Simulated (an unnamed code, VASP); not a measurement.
# MoS2 in two plane-wave programs, part 2 of 3

Aim: how closely do two programs agree when they are given the same cell, functional and k mesh? The cell is taken from a series of runs on this material, whose earlier steps may have relaxed, scaled, displaced or heated it; both programs get it as it stands.

VASP 6.6.1 and the unnamed code.

So far: Starting point; VASP: single point, PBEsol, pair 1.

### 3. The unnamed code: single point, PBEsol, pair 1

Level of this step: the unnamed code beside VASP: Kohn-Sham DFT, plane waves, PBEsol (unnamed code).

The unnamed code runs on its PAW soft_1 files.

The same cell, functional, mesh and smearing now go to the unnamed code, which takes its cutoff from its data sets.

Input file input.yaml:

```yaml
crystal:
  lattice:
    - [1.0e-10, -5.391433109, 0.0]
    - [-4.6691180352, -2.6957165546, 0.0]
    - [0.0, 0.0, -29.504]
  atoms:
    - { symbol: Mo, position: [0.2867176805, 0.3625763412, 0.6610628967] }
    - { symbol: Mo, position: [0.0173743045, -0.0466171814, 0.6610629151] }
    - { symbol: Mo, position: [0.695911397, 0.6840387186, 0.6610629083] }
    - { symbol: S, position: [0.3446481113, 0.6624499935, 0.6066420644] }
    - { symbol: S, position: [0.9957837457, 0.32623501, 0.6066420905] }
    - { symbol: S, position: [0.6595679901, 1.011314739, 0.6066418922] }
    - { symbol: S, position: [0.6666666754, 0.3333333442, 0.7120060592] }
    - { symbol: S, position: [0.3333332778, 2.384e-07, 0.7148387324] }
    - { symbol: S, position: [4.68e-08, 0.6666664174, 0.7196067511] }
  periodic: [true, true, false]
kpoints:
  mp_grid: { grid: [9, 9, 1] }
hamiltonian:
  xc: pbesol
  pseudopotentials: { kind: paw, paw: { folder: soft_1 }, xc_functional: pbe }
scf:
  occupations: { method: methfessel_paxton, width: 0.2 }
output:
  forces: true
  stress: true
  eigenvalues: true
```

Launch:

```sh
$ dft run input.yaml --threads 4 --pin off --max-ram 16384MiB --backend cpu --events-out ev --progress --plain --runs-dir out
```

Numbers of over 12 decimals in the logs are rounded to 6 here.

The log of the run:

```text
Warning: the atoms were moved onto the symmetric positions of the space group found under crystal.symmetry.tolerance 1.0e-5 (fractional; no operation is sought that the atoms, as they stand in a round, miss by more than twice it, and no atom is moved by as much as it), and the run uses the moved positions. Before a round's move an operation carried an atom to 8.24e-6 Å from where it should land, the largest such dist [...]
Engine: dft, aarch64-unknown-linux-gnu
Pseudopotentials: kind: paw
Pseudopotential: Mo, paw, valence charge 14, recommended cutoff 420 eV (normal), soft_1/Mo.paw
Pseudopotential: S, paw, valence charge 6, recommended cutoff 420 eV (normal), soft_1/S.paw
Functional definition: PBEsol
  exchange = pbesol_x
  correlation = pbesol_c
Crystal: 9 atoms, lattice volume = 742.711 Å³
Basis set: ecut = 420 eV, 14337 PW (Γ), exchange–correlation on 80×80×400 points (8 copies of the dense FFT grid, shifted against one another)
Bands: 48, of which v1, the nominal top of the filled ones, is band 39 counted from 1 (38 counted from 0)
Symmetry: 3 space group operations
Space group: P3 (ITA 143), of the structure as read, at distance tolerance 9.1e-5 Å
k-points: 15 of 81 (time reversal used)
Non-local potential: Mo, projectors of the file, l = 0: 3, l = 1: 2, l = 2: 2, l = 3: 1
Non-local potential: S, projectors of the file, l = 0: 2, l = 1: 2, l = 2: 1
PAW form: soft (Blöchl's): semilocal exchange-correlation on the pseudo side does not see the compensation charge
PAW frozen core: Mo, regenerated for the run's functional, and the local potential with it (the file was generated under x = pbe(κ = 0.804, μ = 0.219515), c = pbe(β = 0.066725))
PAW frozen core: S, regenerated for the run's functional, and the local potential with it (the file was generated under x = pbe(κ = 0.804, μ = 0.219515), c = pbe(β = 0.066725))
PAW one-centre angular grid: Mo, 590 points (default); XC on 64 Gauss nodes
PAW one-centre angular grid: S, 110 points (default); XC on 64 Gauss nodes
Initial density: superposition of atomic densities (neutral atoms: chi_scale 0, normalization atom)
Initial wavefunctions: pseudopotential atomic-orbital guess
Functional: x = pbesol(κ = 0.804, μ = 0.123457), c = pbesol(β = 0.046)
SCF iter   1: F=—  HF=-20012.605634 eV  |F-HF|=—  |Δ(HF+E_count)|=         —  Δρ=4.05e-2  dr2=1.79e1  ethr=3.10e-3  ⟨swp⟩=17.5  Hψ=5389  notcnv=0
preconditioner: auto → Resta (q_TF=auto, 1.874 Å⁻¹)  ε∞=2.4  [insulator: Δε(μ)=0.573 eV  Ē_g=8.359 eV  σ=0.200 eV  W_gap=1.06  n_scr=94 (ndim 8)  ℏωp=10.0 eV  f_vac=0.753  D(μ)=-0.24/eV (n_scr^D=0)  ε∞_Penn≈2.4  vacuum switching on, ρ_ref=5.1e-3 e/Å³]
SCF iter   2: F=—  HF=-20010.872342 eV  |F-HF|=—  |Δ(HF+E_count)|=    1.73e0  S|Δr|=    0.00e0  Δρ=3.01e-2  dr2=2.22e1  ethr=3.10e-3  ⟨swp⟩=5.4  Hψ=2429  notcnv=0  defer=31
preconditioner: auto → LDOS  [metal: Δε(μ)=0.064 eV  Ē_g=7.198 eV  σ=0.200 eV  W_gap=0.26  n_scr=94 (ndim 8)  ℏωp=10.0 eV  f_vac=0.754  D(μ)=1.76/eV (n_scr^D=6)  β→1.0]
SCF iter   3: F=—  HF=-20008.606255 eV  |F-HF|=—  |Δ(HF+E_count)|=    2.27e0  S|Δr|=    0.00e0  Δρ=1.05e-2  dr2=3.09e0  ethr=3.10e-3  ⟨swp⟩=5.9  Hψ=2564  notcnv=0  defer=26
SCF iter   4: F=—  HF=-20008.198599 eV  |F-HF|=—  |Δ(HF+E_count)|=   4.08e-1  S|Δr|=    0.00e0  Δρ=3.56e-3  dr2=3.44e-1  ethr=3.10e-3  ⟨swp⟩=3.8  Hψ=1413  notcnv=0  defer=27
SCF iter   5: F=—  HF=-20008.210190 eV  |F-HF|=—  |Δ(HF+E_count)|=   1.16e-2  S|Δr|=    0.00e0  Δρ=2.44e-3  dr2=4.93e-1  ethr=4.41e-4  ⟨swp⟩=3.3  Hψ=1536  notcnv=0  defer=27
SCF iter   6: F=—  HF=-20008.175102 eV  |F-HF|=—  |Δ(HF+E_count)|=   3.51e-2  S|Δr|=    0.00e0  Δρ=1.13e-3  dr2=1.13e-1  ethr=4.41e-4  ⟨swp⟩=1.9  Hψ=799  notcnv=0  defer=27
SCF iter   7: F=—  HF=-20008.170349 eV  |F-HF|=—  |Δ(HF+E_count)|=   4.75e-3  S|Δr|=    0.00e0  Δρ=2.09e-4  dr2=8.57e-4  ethr=1.45e-4  ⟨swp⟩=2.5  Hψ=947  notcnv=0  defer=27
SCF iter   8: F=—  HF=-20008.171355 eV  |F-HF|=—  |Δ(HF+E_count)|=   1.01e-3  S|Δr|=    0.00e0  Δρ=1.52e-4  dr2=4.08e-4  ethr=1.10e-6  ⟨swp⟩=4.1  Hψ=2007  notcnv=0  defer=26
SCF iter   9: F=—  HF=-20008.171325 eV  |F-HF|=—  |Δ(HF+E_count)|=   2.99e-5  S|Δr|=    0.00e0  Δρ=8.78e-5  dr2=1.12e-4  ethr=5.23e-7  ⟨swp⟩=2.9  Hψ=1535  notcnv=0  defer=26
SCF iter  10: F=—  HF=-20008.171302 eV  |F-HF|=—  |Δ(HF+E_count)|=   2.25e-5  S|Δr|=    0.00e0  Δρ=3.35e-5  dr2=4.48e-5  ethr=1.44e-7  ⟨swp⟩=3.5  Hψ=1621  notcnv=0  defer=26
SCF iter  11: F=—  HF=-20008.171272 eV  |F-HF|=—  |Δ(HF+E_count)|=   3.06e-5  S|Δr|=    0.00e0  Δρ=2.24e-5  dr2=1.23e-5  ethr=5.74e-8  ⟨swp⟩=2.2  Hψ=982  notcnv=0  defer=26
SCF iter  12: F=—  HF=-20008.171270 eV  |F-HF|=—  |Δ(HF+E_count)|=   1.73e-6  S|Δr|=    0.00e0  Δρ=7.34e-6  dr2=2.65e-6  ethr=1.57e-8  ⟨swp⟩=2.8  Hψ=1275  notcnv=0  defer=26
SCF iter  13: F=—  HF=-20008.171270 eV  |F-HF|=—  |Δ(HF+E_count)|=   3.66e-7  S|Δr|=    0.00e0  Δρ=2.63e-6  dr2=4.85e-7  ethr=3.40e-9  ⟨swp⟩=2.4  Hψ=1225  notcnv=0  defer=26
SCF iter  14: F=-20008.171270 eV  HF=-20008.171270 eV  |F-HF|=2.39e-8  |Δ(HF+E_count)|=   1.83e-9  S|Δr|=    0.00e0  Δρ=1.26e-6  dr2=3.09e-8  ethr=1.28e-10  ⟨swp⟩=21.2  Hψ=5593  notcnv=0
SCF 1 converged in 14 iterations: F = -20008.171270 eV  dr2 = 3.09e-8
  greatest PAW one-centre occupation: 0.999 electrons in one spin orbital (limit 2), on the Mo atom at site 2 (counted from 0), in its partial waves of l = 0
SCF converged after 14 iterations
Stability not checked: this state was not tested for a lower state beside it, because cold or Methfessel-Paxton smearing, or corrected tetrahedra, fill the levels in a way that the test cannot read (fill_not_monotonic; see scf.lower_state_search)
Free energy (F): -20008.171270 eV
Harris-Foulkes:  -20008.171270 eV  (|F-HF|=2.39e-8)
Internal energy: -20008.186543 eV  (E = F + TS)
E sigma→0 (E₀):  -20008.175088 eV
Entropy (-TS):   0.015273 eV (1.697 meV/atom)
Fermi energy:    -5.226863 eV
Step filling:    the computed levels leave a gap of 0.0839 eV = 0.4 smearing widths at the electron count; against every level under it full and every level over it empty, smearing changes F+E_penalty+E_count by +5.052 meV and its σ→0 estimate by +1.234 meV
--- Per-component energies (eV) ---
  E_band       = -1724.186860
  E_kinetic    = 1906.002285
  E_local      = -134850.110549  (includes V_loc(G=0)·N_el)
  E_nonlocal   = 658.324305
  E_hartree    = 66128.513296
  E_xc         = -1055.426617
  E_vxc        = -1155.352867  (∫ρ·V_xc dr)
  E_paw        = -13016.253137  (= ΣΔE_a)
  E_vpaw       = -540.083649  (= ΣTr[D̂ρ^β])
  E_aug_tail   = 0.000134  (compensation charges beyond the density's cutoff)
  E_ewald      = 60219.764144
  E_core_change = 0.999596  (= ΣΔE_core)
  E_smearing   = 0.015273  (= −TS)
  E_closure    = 0.000000  (closes the sum)
  Σ components = -20008.171270   (vs F -20008.171270, Δ=0.00e0)
--- Forces (eV/Å), atoms counted from 1 ---
  atom   1  Mo     0.82267289    -0.07077268    -0.21581728
  atom   2  Mo    -0.47262738    -0.67706929    -0.21581728
  atom   3  Mo    -0.35004551     0.74784196    -0.21581728
  atom   4  S      0.16236648     0.06327373    -0.23676444
  atom   5  S     -0.13597990     0.10897664    -0.23676444
  atom   6  S     -0.02638659    -0.17225037    -0.23676444
  atom   7  S     -0.00000000    -0.00000000     0.80342060
  atom   8  S      0.00000000     0.00000000     0.35219039
  atom   9  S     -0.00000000     0.00000000     0.20202870
  max |Σ_I F_I| component: 1.05e-4 eV/Å
--- 2D stress c σ (N/m, compression-positive) ---
        3.187484       0.000000       0.000000
       -0.000000       3.187484       0.000000
        0.000000       0.000000       0.000000
  P = ½ c Tr σ = 3.1875 N/m
--- Band table (eV; the first three rows and the last of 15) ---
  k-point 0: bands = [... 35 lower, -5.9917, -5.9917, -5.3355, -5.3355, -5.2516, -4.6525, -4.6525, -4.0308, ... 5 higher]
  k-point 1: bands = [... 35 lower, -6.1940, -6.1515, -5.6766, -5.3985, -5.1185, -4.6203, -4.5095, -3.8361, ... 5 higher]
  k-point 2: bands = [... 35 lower, -6.5604, -6.4223, -6.0214, -5.5230, -5.0647, -4.5230, -4.3062, -3.5351, ... 5 higher]
  k-point 14: bands = [... 35 lower, -7.1302, -6.6627, -6.5112, -6.4272, -4.7879, -4.3492, -4.2891, -3.3292, ... 5 higher]
```

Elapsed: 22 s, on 4 threads of Arm Neoverse V1, shared host; peak memory 1.3 GiB.

The column dr2 measures how far the density is from self-consistency, as an energy; F and HF (Harris–Foulkes) agree once it is small.

### 4. Comparison

Known differences besides the potentials themselves: the unnamed code cuts the interaction across the vacuum, VASP repeats the sheet with a dipole correction (LDIPOL); the cutoff is 420 eV in the unnamed code and 400 eV in VASP; the unnamed code makes its cores anew for this functional, VASP keeps those of its PBE data sets. Total energies have different zeros and are not compared.

Forces (eV/Å; atoms numbered as in POSCAR):

```csv
atom,"unnamed code x, y, z","VASP x, y, z"
Mo1,"0.823, -0.071, -0.216","0.829, -0.077, -0.214"
Mo2,"-0.473, -0.677, -0.216","-0.481, -0.679, -0.214"
Mo3,"-0.350, 0.748, -0.216","-0.348, 0.756, -0.214"
S4,"0.162, 0.063, -0.237","0.161, 0.067, -0.232"
S5,"-0.136, 0.109, -0.237","-0.139, 0.106, -0.232"
S6,"-0.026, -0.172, -0.237","-0.022, -0.173, -0.232"
S7,"0.000, 0.000, 0.803","0.000, 0.000, 0.795"
S8,"0.000, 0.000, 0.352","0.000, 0.000, 0.345"
S9,"0.000, 0.000, 0.202","0.000, 0.000, 0.197"
```

The forces differ by 4.2 meV/Å r.m.s., which is 1.2 % of the r.m.s. force of 0.347 eV/Å (both taken over all components). Our record labels this cell a metal in the unnamed code alone; each run is judged by its own test, so with a small gap or wide smearing the label says little about the levels. Where the cell holds vacuum, a pressure given here is an average over it and none of the material.

### 5. VASP: single point, PBEsol, pair 2

With cell and atoms fixed, the geometry can't cause a difference; cores, projectors, grids and the points listed under the comparison can.

Input file INCAR:

```
SYSTEM = MoS2
PREC = Accurate
ENCUT = 400
EDIFF = 1E-06
NELM = 120
ISMEAR = 1
SIGMA = 0.2
LREAL = .FALSE.
ALGO = Normal
GGA = PS
NBANDS = 48
LASPH = .TRUE.
LORBIT = 11
LWAVE = .FALSE.
LCHARG = .FALSE.
ISIF = 2
LDIPOL = .TRUE.
IDIPOL = 3
DIPOL = 0.5 0.5 0.661
LVHAR = .TRUE.
GGA_COMPAT = .FALSE.
NELMDL = -8
KPAR = 2
```

Input file POSCAR:

```
MoS2
1.0
    0.0000000001     -5.3914331090      0.0000000000
   -4.6691180352     -2.6957165546      0.0000000000
    0.0000000000      0.0000000000    -29.5040000000
Mo S
3 6
Direct
    0.2655290044      0.3758687115      0.6610629067
    0.0252713646      0.9321934476      0.6610629067
    0.7092042683      0.6919358078      0.6610629067
    0.3497926219      0.6605331454      0.6066420157
    0.9938687022      0.3230077564      0.6066420157
    0.6563433132      0.0164570651      0.6066420157
    0.6666682124      0.3333326556      0.7104252689
    0.3333348791      0.9999993223      0.7145455209
    0.0000015458      0.6666659890      0.7214808208
```

Input file KPOINTS:

```
Automatic mesh
0
Gamma
9 9 1
0 0 0
```

The projector-augmented-wave data sets are Mo_sv and S (PBE family, release 64).

Launch:

```sh
$ mpirun -np 2 vasp_std
```

The log of the run:

```text
[banner, memory and clock lines left out]
running    2 mpi-ranks, on    1 nodes
[...]
[... a notice as in an earlier step ...]

 LDA part: xc-table for (Slater+PW92), standard interpolation
 POSCAR, INCAR and KPOINTS ok, starting setup
[...]
entering main loop
       N       E                     dE             d eps       ncg     rms          rms(c)
DAV:   1     0.581603625856E+03    0.58160E+03   -0.33993E+04  1920   0.102E+03
DAV:   2    -0.353834860741E+01   -0.58514E+03   -0.57012E+03  2008   0.256E+02
DAV:   3    -0.698995246752E+02   -0.66361E+02   -0.65562E+02  1704   0.820E+01
DAV:   4    -0.717871714632E+02   -0.18876E+01   -0.18660E+01  1848   0.147E+01
[...]
DAV:  29    -0.674493799747E+02   -0.13318E-05   -0.27507E-08   960   0.488E-04    0.517E-04
DAV:  30    -0.674493837882E+02   -0.38135E-05   -0.91470E-08  1080   0.691E-04    0.174E-04
DAV:  31    -0.674493845309E+02   -0.74267E-06   -0.21065E-08   952   0.372E-04
   1 F= -.67449385E+02 E0= -.67455071E+02  d E =0.170581E-01
```

OUTCAR, selected parts (step 5):

```text
  Total        8.8965344      8.8965344     -3.5937917      0.0000002      0.0000000     -0.0000000
  in kB       19.1916127     19.1916127     -7.7525310      0.0000004      0.0000000     -0.0000000
  external PRESSURE =      10.2102314 kB  Pullay stress =       0.0000000 kB

 POSITION                                       TOTAL-FORCE (eV/Angst)
 -----------------------------------------------------------------------------------
     -1.75498     -2.44482    -19.50400         2.797474     -1.508918     -0.286210
     -4.35252     -2.64918    -19.50400        -2.705499     -1.668225     -0.286210
     -3.23073     -5.68889    -19.50400        -0.091976      3.177143     -0.286210
     -3.08411     -3.66649    -17.89837         0.348237      0.053963     -0.206422
     -1.50816     -6.22911    -17.89837        -0.220851      0.274600     -0.206422
     -0.07684     -3.58299    -17.89837        -0.127385     -0.328563     -0.206422
     -1.55637     -4.49287    -20.96039        -0.000000     -0.000000      0.934495
     -4.66911     -4.49287    -21.08195        -0.000000     -0.000000      0.336041
     -3.11274     -1.79715    -21.28657        -0.000000     -0.000000      0.207358
 -----------------------------------------------------------------------------------
    total drift:                               -0.000001     -0.000001      0.000392

  FREE ENERGIE OF THE ION-ELECTRON SYSTEM (eV)
  ---------------------------------------------------
  free  energy   TOTEN  =       -67.4493845309 eV

  energy  without entropy=      -67.4664426274  energy(sigma->0) =      -67.45507056

[... 2 parts as in an earlier step ...]

[... 1 further part left out ...]
[key lines of the parts left out:]
E-fermi :  -2.5232
```

The run ends at a pressure of 1.02 GPa, with forces up to 3.2 eV/Å.

### 6. The unnamed code: single point, PBEsol, pair 2

The same cell, functional, mesh and smearing now go to the unnamed code, which takes its cutoff from its data sets.

The cell is taken from a series of runs on this material, whose earlier steps may have relaxed, scaled, displaced or heated it; both programs get it as it stands.

Input file input.yaml:

```yaml
crystal:
  lattice:
    - [1.0e-10, -5.391433109, 0.0]
    - [-4.6691180352, -2.6957165546, 0.0]
    - [0.0, 0.0, -29.504]
  atoms:
    - { symbol: Mo, position: [0.2655287474, 0.3758686175, 0.6610628922] }
    - { symbol: Mo, position: [0.0252717156, -0.0678068094, 0.661062919] }
    - { symbol: Mo, position: [0.7092044563, 0.6919351058, 0.661062909] }
    - { symbol: S, position: [0.3497911922, 0.6605333239, 0.6066420866] }
    - { symbol: S, position: [0.9938672664, 0.3230084994, 0.6066421245] }
    - { symbol: S, position: [0.6563413189, 1.0164578021, 0.6066418361] }
    - { symbol: S, position: [0.6666666793, 0.3333333491, 0.7104252689] }
    - { symbol: S, position: [0.3333332526, 3.467e-07, 0.7145455209] }
    - { symbol: S, position: [6.81e-08, 0.6666663041, 0.7214808208] }
  periodic: [true, true, false]
kpoints:
  mp_grid: { grid: [9, 9, 1] }
hamiltonian:
  xc: pbesol
  pseudopotentials: { kind: paw, paw: { folder: soft_1 }, xc_functional: pbe }
scf:
  occupations: { method: methfessel_paxton, width: 0.2 }
output:
  forces: true
  stress: true
  eigenvalues: true
  write_density: true
  write_potential: true
  elf: true
  volumetric_format: npy
```

Launch:

```sh
$ dft run input.yaml --threads 4 --pin off --max-ram 16384MiB --backend cpu --events-out ev --progress --plain --runs-dir out
```

The log of the run:

```text
[...]
k-point 0: bands = [... 35 lower, -6.2334, -6.2334, -5.4172, -5.3410, -5.3410, -4.4868, -4.4868, -3.8304, ... 5 higher]
  k-point 1: bands = [... 35 lower, -6.3312, -6.2613, -5.8066, -5.4719, -5.1806, -4.4542, -4.3550, -3.6567, ... 5 higher]
  k-point 2: bands = [... 35 lower, -6.6589, -6.3737, -6.1993, -5.6877, -5.0721, -4.3923, -4.1549, -3.3651, ... 5 higher]
  k-point 14: bands = [... 35 lower, -7.2319, -6.4743, -6.4255, -6.3228, -5.0243, -4.3064, -4.2826, -3.1223, ... 5 higher]
[key lines of the parts left out:]
SCF converged after 13 iterations
Free energy (F): -20007.715094 eV
Fermi energy:    -5.274671 eV
P = ½ c Tr σ = 5.7768 N/m
```

The job ended after 30 s (4 threads of Arm Neoverse V1, shared host; peak memory 1.4 GiB).

### 7. Comparison

Forces (eV/Å; atoms numbered as in POSCAR):

```
atom         unnamed x, y, z            VASP x, y, z
 Mo1   2.777, -1.495, -0.289   2.797, -1.509, -0.286
 Mo2  -2.683, -1.658, -0.289  -2.705, -1.668, -0.286
 Mo3   -0.094, 3.152, -0.289   -0.092, 3.177, -0.286
  S4    0.351, 0.050, -0.211    0.348, 0.054, -0.206
  S5   -0.219, 0.279, -0.211   -0.221, 0.275, -0.206
  S6  -0.132, -0.329, -0.211  -0.127, -0.329, -0.206
  S7     0.000, 0.000, 0.944     0.000, 0.000, 0.934
  S8     0.000, 0.000, 0.343     0.000, 0.000, 0.336
  S9     0.000, 0.000, 0.214     0.000, 0.000, 0.207
```

The forces differ by 9.0 meV/Å r.m.s., which is 0.8 % of the r.m.s. force of 1.090 eV/Å (both taken over all components). Where the cell holds vacuum, a pressure given here is an average over it and none of the material.

(Continued in part 3 of 3.)

[Lines on the potential files, build, host, timing and source positions are cut from VASP's logs without a mark.]

[Logs are printed without paths, hosts, clocks, repeated set-up lines and the standing remarks that a program may print on its own settings, such as how far it seeks lower states.]

[Hosts, paths, dates, database ids (printed as entryN), source tags and the programs' standing remarks are cut or masked in the printed files.]

[VASP runs that did not converge can be left out without a line of their own.]
